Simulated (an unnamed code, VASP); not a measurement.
# Te2Pd: VASP beside the unnamed code

Aim: how closely do two programs agree when they are given the same cell, functional and k mesh? The cell is taken from a series of runs on this material, whose earlier steps may have relaxed, scaled, displaced or heated it; both programs get it as it stands.

Calculated with the unnamed code; plane waves, with VASP 6.6.1 beside it; PBEsol.

## (1) The structure

The cell holds 3 atoms: 1 Pd and 2 Te. Cell: a = 4.123 Å, b = 4.005 Å, c = 30.424 Å, α = 90.0°, β = 90.0°, γ = 121.0°. Vacuum lies along c.

## (2) the unnamed code: zone-centre phonons, PBEsol

The unnamed code runs on its PAW soft_1 files.

Second derivatives magnify differences that forces hide, and they need a tight electronic threshold.

Input file input.yaml:

```yaml
crystal:
  lattice:
    - [4.1229386922, 0.0, 0.0]
    - [-2.0614693461, 3.4332400439, 0.0]
    - [0.0, 0.0, 30.424]
  atoms:
    - { symbol: Pd, position: [0.0, 0.0, 0.328687878] }
    - { symbol: Te, position: [0.3374730527, 0.6749461054, 0.3721278039] }
    - { symbol: Te, position: [0.6625269473, 0.3250538946, 0.2852479521] }
  periodic: [true, true, false]
kpoints:
  mp_grid: { grid: [12, 12, 1] }
hamiltonian:
  xc: pbesol
  pseudopotentials: { kind: paw, paw: { folder: soft_1 }, xc_functional: pbe }
scf:
  occupations: { method: gaussian, width: 0.02 }
output:
  eigenvalues: true
phonons:
  method: dfpt
```

Started as:

```sh
> dft run input.yaml --threads 4 --pin off --max-ram 16384MiB --backend cpu --events-out ev --progress --plain --runs-dir out
```

Numbers of over 12 decimals in the logs are rounded to 6 here.

Output:

```text
Warning: crystal.symmetry: narrowed to the stabiliser of the run's FFT grids — unitary ops 4 → 2. A phonons.method: dfpt run fills in the rows of the dynamical matrix that it does not solve by its symmetry operations, which is exact only for operations that map its FFT grids onto themselves: filled in by any other, the frequencies could depend on the order in which like atoms are typed, or, by more than the grids' own error, on where the crystal sits among the grids' points. Excluded: 2 operations. The run can therefore solve more perturbations, solve them on more k-points, or both, and cost more. [rest of the remark cut]
Engine: dft, x86_64-unknown-linux-gnu
Pseudopotentials: kind: paw
Pseudopotential: Pd, paw, valence charge 18, recommended cutoff 420 eV (normal), soft_1/Pd.paw
Pseudopotential: Te, paw, valence charge 16, recommended cutoff 420 eV (normal), soft_1/Te.paw
Functional definition: PBEsol
  exchange = pbesol_x
  correlation = pbesol_c
Crystal: 3 atoms, lattice volume = 430.653 Å³
Basis set: ecut = 420 eV, 8433 PW (Γ), exchange–correlation on 60×60×432 points (8 copies of the dense FFT grid, shifted against one another)
Bands: 30, of which v1, the nominal top of the filled ones, is band 25 counted from 1 (24 counted from 0)
Symmetry: 4 space group operations
k-points: 43 of 144 (irreducible under 2 space group operations, time reversal used)
Non-local potential: Pd, projectors of the file, l = 0: 2, l = 1: 2, l = 2: 2, l = 3: 1
Non-local potential: Te, projectors of the file, l = 0: 2, l = 1: 2, l = 2: 2, l = 3: 1
PAW form: soft (Blöchl's): semilocal exchange-correlation on the pseudo side does not see the compensation charge
PAW frozen core: Pd, regenerated for the run's functional, and the local potential with it (the file was generated under x = pbe(κ = 0.804, μ = 0.219515), c = pbe(β = 0.066725))
PAW frozen core: Te, regenerated for the run's functional, and the local potential with it (the file was generated under x = pbe(κ = 0.804, μ = 0.219515), c = pbe(β = 0.066725))
PAW one-centre angular grid: Pd, 590 points (default); XC on 64 Gauss nodes
PAW one-centre angular grid: Te, 590 points (default); XC on 64 Gauss nodes
Initial density: superposition of atomic densities (neutral atoms: chi_scale 0, normalization atom)
Initial wavefunctions: pseudopotential atomic-orbital guess
Functional: x = pbesol(κ = 0.804, μ = 0.123457), c = pbesol(β = 0.046)
SCF iter   1: F=—  HF=-20714.134735 eV  |F-HF|=—  |Δ(HF+E_count)|=         —  Δρ=6.37e-2  dr2=2.65e1  ethr=3.10e-3  ⟨swp⟩=19.3  Hψ=10456  notcnv=0
preconditioner: auto → Resta (q_TF=auto, 1.906 Å⁻¹)  ε∞=2.2  [insulator: Δε(μ)=1.133 eV  Ē_g=7.804 eV  σ=0.020 eV  W_gap=1.00  n_scr=56 (ndim 8)  ℏωp=8.4 eV  f_vac=0.777  D(μ)=0.00/eV (n_scr^D=0)  ε∞_Penn≈2.2  vacuum switching on, ρ_ref=4.4e-3 e/Å³]
SCF iter   2: F=—  HF=-20716.702336 eV  |F-HF|=—  |Δ(HF+E_count)|=    2.57e0  Δρ=6.62e-2  dr2=2.82e1  ethr=3.10e-3  ⟨swp⟩=6.8  Hψ=4479  notcnv=0  defer=44
preconditioner: auto → LDOS  [metal: Δε(μ)=0.006 eV  Ē_g=10.023 eV  σ=0.020 eV  W_gap=0.17  n_scr=56 (ndim 8)  ℏωp=8.4 eV  f_vac=0.780  D(μ)=4.97/eV (n_scr^D=12)  β→1.0]
SCF iter   3: F=—  HF=-20710.697597 eV  |F-HF|=—  |Δ(HF+E_count)|=    6.00e0  Δρ=1.13e-2  dr2=1.16e0  ethr=3.10e-3  ⟨swp⟩=5.0  Hψ=3859  notcnv=0  defer=42
SCF iter   4: F=—  HF=-20710.509716 eV  |F-HF|=—  |Δ(HF+E_count)|=   1.88e-1  Δρ=2.27e-3  dr2=2.53e-2  ethr=2.33e-3  ⟨swp⟩=3.9  Hψ=2439  notcnv=0  defer=42
SCF iter   5: F=—  HF=-20710.502680 eV  |F-HF|=—  |Δ(HF+E_count)|=   7.04e-3  Δρ=4.95e-4  dr2=1.13e-3  ethr=5.07e-5  ⟨swp⟩=3.9  Hψ=2939  notcnv=0  defer=43
SCF iter   6: F=—  HF=-20710.502635 eV  |F-HF|=—  |Δ(HF+E_count)|=   4.50e-5  Δρ=3.97e-4  dr2=1.48e-3  ethr=2.27e-6  ⟨swp⟩=3.4  Hψ=2881  notcnv=0  defer=42
SCF iter   7: F=—  HF=-20710.502446 eV  |F-HF|=—  |Δ(HF+E_count)|=   1.89e-4  Δρ=8.54e-5  dr2=4.36e-5  ethr=2.27e-6  ⟨swp⟩=2.6  Hψ=1687  notcnv=0  defer=42
SCF iter   8: F=—  HF=-20710.502448 eV  |F-HF|=—  |Δ(HF+E_count)|=   2.76e-6  Δρ=5.49e-5  dr2=2.21e-5  ethr=8.71e-8  ⟨swp⟩=4.2  Hψ=3177  notcnv=0  defer=42
SCF iter   9: F=—  HF=-20710.502446 eV  |F-HF|=—  |Δ(HF+E_count)|=   2.19e-6  Δρ=3.26e-5  dr2=8.17e-6  ethr=4.42e-8  ⟨swp⟩=1.6  Hψ=1305  notcnv=0  defer=42
SCF iter  10: F=—  HF=-20710.502444 eV  |F-HF|=—  |Δ(HF+E_count)|=   1.80e-6  Δρ=1.61e-6  dr2=8.40e-9  ethr=1.63e-8  ⟨swp⟩=2.7  Hψ=1833  notcnv=0  defer=42
SCF iter  11: F=—  HF=-20710.502521 eV  |F-HF|=—  |Δ(HF+E_count)|=   7.71e-5  Δρ=8.70e-7  dr2=3.58e-9  ethr=1.68e-11  ⟨swp⟩=5.5  Hψ=4196  notcnv=0  defer=42
SCF iter  12: F=—  HF=-20710.502521 eV  |F-HF|=—  |Δ(HF+E_count)|=  2.22e-10  Δρ=4.60e-7  dr2=1.15e-9  ethr=7.16e-12  ⟨swp⟩=1.4  Hψ=1327  notcnv=0  defer=42
SCF iter  13: F=—  HF=-20710.502521 eV  |F-HF|=—  |Δ(HF+E_count)|=  4.55e-10  Δρ=3.91e-8  dr2=1.27e-11  ethr=2.31e-12  ⟨swp⟩=3.3  Hψ=2149  notcnv=0  defer=42
SCF iter  14: F=-20710.502521 eV  HF=-20710.502521 eV  |F-HF|=3.64e-12  |Δ(HF+E_count)|=  1.02e-10  Δρ=8.47e-9  dr2=3.33e-13  ethr=1.00e-12  ⟨swp⟩=23.9  Hψ=9444  notcnv=0
SCF 1 converged in 14 iterations: F = -20710.502521 eV  dr2 = 3.33e-13
  greatest PAW one-centre occupation: 0.999 electrons in one spin orbital (limit 2), on the Pd atom at site 0 (counted from 0), in its partial waves of l = 0
DFPT response loops at Γ: preconditioner auto → none (the input reference at scf.mixing.eps_inf says where Resta's filter doesn't serve); β = 0.50; Broyden in place of MSR1
SCF converged after 14 iterations
Free energy (F): -20710.502521 eV
Harris-Foulkes:  -20710.502521 eV  (|F-HF|=3.64e-12)
Internal energy: -20710.502521 eV  (E = F + TS)
E sigma→0 (E₀):  -20710.502521 eV
Fermi energy:    -4.489192 eV
--- Per-component energies (eV) ---
  E_band       = -1554.253295
  E_kinetic    = 792.310043
  E_local      = -105725.835646  (includes V_loc(G=0)·N_el)
  E_nonlocal   = 507.107867
  E_hartree    = 52233.346712
  E_xc         = -380.713481
  E_vxc        = -378.470998  (∫ρ·V_xc dr)
  E_paw        = -12930.594106  (= ΣΔE_a)
  E_vpaw       = -1216.058384  (= ΣTr[D̂ρ^β])
  E_aug_tail   = 0.000383  (compensation charges beyond the density's cutoff)
  E_ewald      = 44792.823559
  E_core_change = 1.052148  (= ΣΔE_core)
  E_smearing   = -0.000000  (= −TS)
  E_closure    = -0.000000  (closes the sum)
  Σ components = -20710.502521   (vs F -20710.502521, Δ=0.00e0)
--- Band table (eV; the first three rows and the last of 43) ---
  k-point 0: bands = [... 21 lower, -6.5649, -5.3048, -4.9224, -4.6045, -3.0364, -3.0343, -0.7442 (-0.7445°), -0.7082, ... 1 higher]
  k-point 1: bands = [... 21 lower, -6.6408, -5.1813, -5.0338, -4.9587, -3.4386, -3.1026, -0.5565 (-0.5576°), -0.4568, ... 1 higher]
  k-point 2: bands = [... 21 lower, -6.8873, -5.6512, -5.3667, -4.8647, -4.1995, -3.2039, -0.2720 (-0.2731°), -0.1416, ... 1 higher]
  k-point 42: bands = [... 21 lower, -7.9706, -7.0756, -6.9131, -5.9249, -4.2489, -3.6096, 0.6012 (0.6012°), 0.7258, ... 1 higher]
  ° read free of the cell's end (the report's vacuum.weakly_bound_levels)
--- Phonons (Γ-DFPT): 9 representative perturbations + reference, on 43 of 144 k-points (Σ response iterations 36) ---
  ASR residual: 3.824e-5 → 0.000e0 eV/Å²; symmetrization residual: 5.667e-5 eV/Å²
  The last average, over the group as it would stand without the narrowing to the FFT grids, took up to 1.019e-5 eV/Å² of the zone centre's force constants
  ASR residual per site (eV/Å²): 3.82e-5 1.26e-5 1.61e-5
  Γ frequencies (cm⁻¹): 0.00 0.00 0.00 116.74 121.35 138.90 185.92 188.58 199.61
  non-analytic LO–TO correction: not included (Born effective charges unavailable; polar crystals: no LO–TO splitting at Γ)
```

Run time: 53 s. Hardware: 4 threads of AMD EPYC 9R45 (Zen 5), shared host; peak memory 2.1 GiB.

The column dr2 measures how far the density is from self-consistency, as an energy; F and HF (Harris–Foulkes) agree once it is small.

(Continued in part 2 of 2.)

[Lines on the potential files, build, host, timing and source positions are cut from VASP's logs without a mark.]

[Logs are printed without paths, hosts, clocks, repeated set-up lines and the standing remarks that a program may print on its own settings, such as how far it seeks lower states.]

[Hosts, paths, dates, database ids (printed as entryN), source tags and the programs' standing remarks are cut or masked in the printed files.]

[VASP runs that did not converge can be left out without a line of their own.]
